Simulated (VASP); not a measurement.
Data:

```yaml
crystal:
  lattice:
    - [3.45911, 0.00000, 0.00000]
    - [0.00000, 3.45911, 0.00000]
    - [0.00000, 0.00000, 3.45911]
  atoms:
    - { symbol: Si, position: [0.00000, 0.00000, 0.00000] }
    - { symbol: Ni, position: [0.00000, 0.50000, 0.50000] }
    - { symbol: Ni, position: [0.50000, 0.00000, 0.50000] }
    - { symbol: Ni, position: [0.50000, 0.50000, 0.00000] }
```

Calculation: PBEsol GGA, VASP's PBE PAW potentials (set 64) (plane waves; VASP). Settings: 480 eV cut-off, 12×12×12 Γ-centred mesh, first-order Methfessel-Paxton smearing of 0.10 eV, potentials Si Ni.

Each row applies one change to this cell, which was relaxed at other settings and keeps the small stress of the first row; at a fixed cut-off the stress holds a Pulay part, so it need not integrate to ΔE exactly. Stress is in GPa, positive when the cell is compressed.

```json
[
 {"change": "none", "ΔE (meV/atom)": "0.0", "σxx": "0.49", "σyy": "0.49", "σzz": "0.49", "largest shear component, with its sign (GPa)": "0.00", "largest force (eV/Å)": "0.000"},
 {"change": "biaxial strain of +0.5 % in the xy plane", "ΔE (meV/atom)": "0.5", "σxx": "-2.12", "σyy": "-2.12", "σzz": "-1.34", "largest shear component, with its sign (GPa)": "0.00", "largest force (eV/Å)": "0.000"},
 {"change": "biaxial strain of -0.5 % in the xy plane", "ΔE (meV/atom)": "1.2", "σxx": "3.23", "σyy": "3.23", "σzz": "2.38", "largest shear component, with its sign (GPa)": "0.00", "largest force (eV/Å)": "0.000"},
 {"change": "biaxial strain of +1.0 % in the xy plane", "ΔE (meV/atom)": "…", "σxx": "…", "σyy": "…", "σzz": "…", "largest shear component, with its sign (GPa)": "…", "largest force (eV/Å)": "…"},
 {"change": "biaxial strain of -1.0 % in the xy plane", "ΔE (meV/atom)": "4.2", "σxx": "6.16", "σyy": "6.16", "σzz": "4.39", "largest shear component, with its sign (GPa)": "0.00", "largest force (eV/Å)": "0.000"},
 {"change": "biaxial strain of +1.5 % in the xy plane", "ΔE (meV/atom)": "…", "σxx": "…", "σyy": "…", "σzz": "…", "largest shear component, with its sign (GPa)": "…", "largest force (eV/Å)": "…"},
 {"change": "biaxial strain of -1.5 % in the xy plane", "ΔE (meV/atom)": "9.1", "σxx": "9.23", "σyy": "9.23", "σzz": "6.48", "largest shear component, with its sign (GPa)": "0.00", "largest force (eV/Å)": "0.000"},
 {"change": "biaxial strain of +2.0 % in the xy plane", "ΔE (meV/atom)": "11.7", "σxx": "-9.10", "σyy": "-9.10", "σzz": "-6.28", "largest shear component, with its sign (GPa)": "0.00", "largest force (eV/Å)": "0.000"},
 {"change": "biaxial strain of -2.0 % in the xy plane", "ΔE (meV/atom)": "16.0", "σxx": "12.50", "σyy": "12.50", "σzz": "8.68", "largest shear component, with its sign (GPa)": "0.00", "largest force (eV/Å)": "0.000"},
 {"change": "biaxial strain of +2.5 % in the xy plane", "ΔE (meV/atom)": "18.3", "σxx": "-11.17", "σyy": "-11.17", "σzz": "-7.78", "largest shear component, with its sign (GPa)": "0.00", "largest force (eV/Å)": "0.000"},
 {"change": "biaxial strain of -2.5 % in the xy plane", "ΔE (meV/atom)": "25.0", "σxx": "15.95", "σyy": "15.95", "σzz": "10.97", "largest shear component, with its sign (GPa)": "0.00", "largest force (eV/Å)": "0.000"},
 {"change": "biaxial strain of +3.0 % in the xy plane", "ΔE (meV/atom)": "26.4", "σxx": "-13.13", "σyy": "-13.13", "σzz": "-9.19", "largest shear component, with its sign (GPa)": "0.00", "largest force (eV/Å)": "0.000"},
 {"change": "biaxial strain of -3.0 % in the xy plane", "ΔE (meV/atom)": "36.1", "σxx": "19.60", "σyy": "19.60", "σzz": "13.36", "largest shear component, with its sign (GPa)": "0.00", "largest force (eV/Å)": "0.000"}
]
```

Problem. Fill in the missing entries.

Solution. 
- biaxial strain of +1.5 % in the xy plane, ΔE (meV/atom): 6.4
- biaxial strain of +1.5 % in the xy plane, σxx: -6.90
- biaxial strain of +1.5 % in the xy plane, σyy: -6.90
- biaxial strain of +1.5 % in the xy plane, σzz: -4.71
- biaxial strain of +1.5 % in the xy plane, largest shear component, with its sign (GPa): 0.00
- biaxial strain of +1.5 % in the xy plane, largest force (eV/Å): 0.000
- biaxial strain of +1.0 % in the xy plane, ΔE (meV/atom): 2.7
- biaxial strain of +1.0 % in the xy plane, σxx: -4.57
- biaxial strain of +1.0 % in the xy plane, σyy: -4.57
- biaxial strain of +1.0 % in the xy plane, σzz: -3.06
- biaxial strain of +1.0 % in the xy plane, largest shear component, with its sign (GPa): 0.00
- biaxial strain of +1.0 % in the xy plane, largest force (eV/Å): 0.000

Failed runs are left out, and for metals the shear rows, which the mesh's noise covers.

The compound is Ni3Si in the L1_2 structure. The run is not spin-polarised, so no magnetic state was tried.
